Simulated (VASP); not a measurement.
Bulk BAs (zinc blende) strained as in a (110) film, without surfaces or vacuum: strain along [001], the other in-plane axis held at its unstrained length, normal axis and ions relaxed with LDA. Gaps from LDA in VASP (PAW), over mesh and path in the film cell's folded zone.

```csv
strain (%),gap (eV)
-1,0.901
+1,1.022
```

Problem. Take the line through the two rows and predict the gap at -2 %.

Solution. The slope is 0.060 eV per cent, which gives 0.962 + (0.060)(-2) = 0.84 eV. The run gave 0.72 eV, -0.12 eV from the line, so the dependence isn't linear over this range; another valley or band may have taken over.

The compound is BAs in the zinc blende structure.
